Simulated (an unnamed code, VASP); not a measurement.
## Two plane-wave programs on RuCl2

Contents of INCAR:

```
  PREC = Accurate
  ENCUT = 520
  EDIFF = 1E-6
  ISMEAR = 0
  SIGMA = 0.05
  LREAL = F
  LASPH = T
  NELM = 100
  ALGO = Fast
  ISIF = 2
  LWAVE = F
  LCHARG = F
  ISPIN = 2
  MAGMOM = 1 -1 0 0 0 0
  LORBIT = 11
  LMAXMIX = 4
  GGA = PE
  NBANDS = 41
```

File KPOINTS:

```
Automatic mesh
0
Gamma
  6 6 6
```

File POSCAR:

```
RuCl2
1.0
   -1.7748454900      3.0741225600      5.7263882700
    3.5496909800      0.0000000000      5.7263882700
    1.7748454900      3.0741225600      0.0000000000
Ru Cl
2 4
Direct
    0.0000000000      0.0000000000      0.0000000000
    0.5000000000      0.5000000000      0.5000000000
    0.2926666667      0.9593333333      0.3740000000
    0.7926666667      0.4593333333      0.8740000000
    0.2073333333      0.5406666667      0.1260000000
    0.7073333333      0.0406666667      0.6260000000
```

The input input.yaml:

```yaml
crystal:
  lattice:
    - [-1.77484549, 3.07412256, 5.72638827]
    - [3.54969098, 0.0, 5.72638827]
    - [1.77484549, 3.07412256, 0.0]
  atoms:
    - { symbol: Ru, position: [0.0, 0.0, 0.0], spin: 1.0 }
    - { symbol: Ru, position: [0.5, 0.5, 0.5], spin: -1.0 }
    - { symbol: Cl, position: [0.2926666667, 0.9593333333, 0.374] }
    - { symbol: Cl, position: [0.7926666667, 0.4593333333, 0.874] }
    - { symbol: Cl, position: [0.2073333333, 0.5406666667, 0.126] }
    - { symbol: Cl, position: [0.7073333333, 0.0406666667, 0.626] }
hamiltonian:
  xc: pbe
  pseudopotentials: { kind: paw }
magnetization:
  spin_polarized: true
kpoints:
  mp_grid: { grid: [6, 6, 6] }
scf:
  occupations: { method: gaussian, width: 0.05 }
output:
  forces: true
  stress: true
  eigenvalues: true
```

The cell comes from a database or a generator and needn't be the stable form of this composition.

Alike in both runs: task single point; functional PBE; k mesh 6 × 6 × 6; occupations gaussian, width 0.05 eV; collinear spin, antiferromagnetic start.

```csv
,VASP,unnamed code
version,VASP 6.6.1,unnamed code
potentials or method,"VASP PAW PBE potentials, release 64 (Ru_pv, Cl)",unnamed-code PAW
plane-wave cutoff (eV),520,420
valence electrons in the cell,56,60
```

|  | VASP | unnamed code | unnamed code less VASP |
| --- | --- | --- | --- |
| gap on the k mesh at the Fermi level (eV) | 0.63 | 0.62 | 0.000 |
| least direct gap on the mesh (eV) | 0.72 | 0.73 | +0.001 |
| pressure (GPa) | -6.0 | -5.9 | +0.09 |
| largest component of the traceless stress (GPa) | 3.33 | 3.36 | +0.027 |
| rms of the force components (eV/Å) | 0.762 | 0.763 | +0.0015 |
| net moment per atom (μB) | 0.00 | 0.00 | 0.000 |

Atom by atom the forces differ by 0.001 eV/Å (rms over components). The functional is the same, so the differences come from potentials, cutoffs and numerics. The two sets of potentials don't hold the same shells in valence.

Caveats: forces of over 1 eV/Å show positions far from the minimum, so gaps and moduli don't describe the material at rest; the starting moments weren't kept (unnamed code). A k mesh can miss the band edges.

Cost of the runs:

- unnamed code: 53 s of wall time on 2 threads of an Arm Neoverse V1, started by `dft run input.yaml --threads 2 --pin off --max-ram 5632MiB --backend cpu --events-out ev --progress --plain --runs-dir out`.

Each run was timed once on a host shared with other jobs, which can slow it. A run may also have computed things that aren't shown. The unnamed code was a development build.
